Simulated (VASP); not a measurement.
Computed with LDA (Ceperley-Alder, Perdew-Zunger), VASP's LDA PAW potentials (set 64) (plane waves; VASP).

The input files of a VASP run:

File KPOINTS:
```
Regular mesh
0
Gamma
  8 8 8
```

**INCAR**
```
LASPH = T
ALGO = Normal
ISIF = 2
EDIFF = 1E-6
LWAVE = F
ISMEAR = -1   # Fermi-Dirac
ENCUT = 200
SYSTEM = Hf3N4
LMAXMIX = 6   # l cut-off of mixed one-centre charges
SIGMA = 0.5   # width (eV)
LREAL = Auto   # projection in real space or not
LCHARG = F
NELM = 100
PREC = Accurate
```

### POSCAR
```
Hf3N4
1
   -3.3417700000     3.3417700000     3.3417700000
    3.3417700000    -3.3417700000     3.3417700000
    3.3417700000     3.3417700000    -3.3417700000
Hf N
6 8
Direct
  0.8750000000   0.2500000000   0.1250000000
  0.7500000000   0.3750000000   0.6250000000
  0.6250000000   0.7500000000   0.3750000000
  0.2500000000   0.1250000000   0.8750000000
  0.1250000000   0.8750000000   0.2500000000
  0.3750000000   0.6250000000   0.7500000000
  0.5000000000   0.0000000000   0.6336600000
  0.0000000000   0.1336600000   0.5000000000
  0.8663400000   0.8663400000   0.8663400000
  0.1336600000   0.5000000000   0.0000000000
  0.0000000000   0.6336600000   0.5000000000
  0.5000000000   0.0000000000   0.1336600000
  0.6336600000   0.5000000000   0.0000000000
  0.3663400000   0.3663400000   0.3663400000
```

POTCAR, in this order: Hf_pv N (LDA.64 set). Program: vasp_std.

Output of the run:

OSZICAR:
```
       N       E                     dE             d eps       ncg     rms          rms(c)
DAV:   1     0.314281222887E+03    0.31428E+03   -0.31005E+04  3480   0.812E+02
DAV:   2    -0.154689086457E+03   -0.46897E+03   -0.45246E+03  4364   0.271E+02
DAV:   3    -0.175951832200E+03   -0.21263E+02   -0.21119E+02  4176   0.534E+01
DAV:   4    -0.176233853055E+03   -0.28202E+00   -0.28112E+00  4104   0.634E+00
DAV:   5    -0.176239950337E+03   -0.60973E-02   -0.60832E-02  4128   0.691E-01    0.150E+02
DAV:   6    -0.163396774867E+03    0.12843E+02   -0.52274E+01  3816   0.220E+01    0.106E+02
DAV:   7    -0.162134924583E+03    0.12619E+01   -0.64234E+00  3984   0.104E+01    0.186E+01
DAV:   8    -0.162070503098E+03    0.64421E-01   -0.52763E-01  4504   0.211E+00    0.399E+00
DAV:   9    -0.162045971559E+03    0.24532E-01   -0.84127E-02  3892   0.125E+00    0.419E-01
DAV:  10    -0.162045595921E+03    0.37564E-03   -0.70948E-03  4188   0.343E-01    0.588E-01
DAV:  11    -0.162045572066E+03    0.23855E-04   -0.54535E-04  4084   0.788E-02    0.348E-01
DAV:  12    -0.162045572378E+03   -0.31190E-06   -0.25471E-04  4036   0.434E-02    0.223E-02
DAV:  13    -0.162045572626E+03   -0.24774E-06   -0.88901E-05  3828   0.187E-02    0.133E-02
DAV:  14    -0.162045576209E+03   -0.35831E-05   -0.37795E-05  2528   0.371E-03    0.604E-03
DAV:  15    -0.162045578899E+03   -0.26899E-05   -0.26736E-05  2232   0.149E-03    0.134E-03
DAV:  16    -0.162045580940E+03   -0.20407E-05   -0.20255E-05  2164   0.613E-04    0.119E-03
DAV:  17    -0.162045582521E+03   -0.15810E-05   -0.15698E-05  2132   0.247E-04    0.110E-03
DAV:  18    -0.162045583787E+03   -0.12661E-05   -0.12586E-05  2124   0.134E-04    0.322E-04
DAV:  19    -0.162045584809E+03   -0.10223E-05   -0.10166E-05  2124   0.950E-05    0.845E-05
DAV:  20    -0.162045585645E+03   -0.83625E-06   -0.83201E-06  2076   0.647E-05
   1 F= -.16204559E+03 E0= -.16128804E+03  d E =-.151509E+01
```

OUTCAR:
```
------------------------ aborting loop because EDIFF is reached ----------------------------------------
  FORCE on cell =-STRESS in cart. coord.  units (eV):
  Direction    XX          YY          ZZ          XY          YZ          ZX
  --------------------------------------------------------------------------------------
  Total      -94.2643499    -94.2643499    -94.2643499     -0.0000000     -0.0000000      0.0000000
  in kB    -1011.7387878  -1011.7387878  -1011.7387878     -0.0000000     -0.0000000      0.0000000
  external PRESSURE =   -1011.7387878 kB  Pullay stress =       0.0000000 kB
  volume of cell :      149.28
      direct lattice vectors                 reciprocal lattice vectors
    -3.341770000  3.341770000  3.341770000     0.000000000  0.149621308  0.149621308
     3.341770000 -3.341770000  3.341770000     0.149621308  0.000000000  0.149621308
     3.341770000  3.341770000 -3.341770000     0.149621308  0.149621308  0.000000000
 POSITION                                       TOTAL-FORCE (eV/Angst)
 -----------------------------------------------------------------------------------
     -1.67088      2.50633      3.34177        -0.000000      0.000000     -0.000000
      0.83544      3.34177      1.67089        -0.000000      0.000000     -0.000000
      1.67088      0.83544      3.34177        -0.000000      0.000000     -0.000000
      2.50633      3.34177     -1.67088        -0.000000      0.000000     -0.000000
      3.34177     -1.67088      2.50633        -0.000000      0.000000     -0.000000
      3.34177      1.67088      0.83544        -0.000000      0.000000     -0.000000
      0.44666      3.78843     -0.44666         0.030483      0.030483     -0.030483
      2.11755      1.22422     -1.22422         0.030483     -0.030483      0.030483
      2.89511      2.89511      2.89511        -0.030483     -0.030483     -0.030483
      1.22422     -1.22422      2.11755        -0.030483      0.030483      0.030483
      3.78843     -0.44666      0.44666         0.030483     -0.030483      0.030483
     -1.22422      2.11755      1.22422         0.030483      0.030483     -0.030483
     -0.44666      0.44666      3.78843        -0.030483      0.030483      0.030483
      1.22422      1.22422      1.22422        -0.030483     -0.030483     -0.030483
 -----------------------------------------------------------------------------------
    total drift:                                0.000003      0.000003      0.000002
  FREE ENERGIE OF THE ION-ELECTRON SYSTEM (eV)
  ---------------------------------------------------
  free  energy   TOTEN  =      -162.0455856455 eV

  energy  without entropy=     -160.5304961513  energy(sigma->0) =     -161.28804090
```
(Selected blocks of OUTCAR.)

At this cut-off the stress carries a Pulay error, which pulls relaxed volumes low.

The structure comes from a computed database's Hf3N4 entry, a phase known from measurement. The cell was not relaxed at this level. The run is one of a series of settings (ENCUT = 200, GGA removed, SIGMA = 0.5, KPOINTS 8×8×8 Γ-centred mesh, POTCAR Hf_pv N (LDA.64 set) against the base run), some of them coarse on purpose.
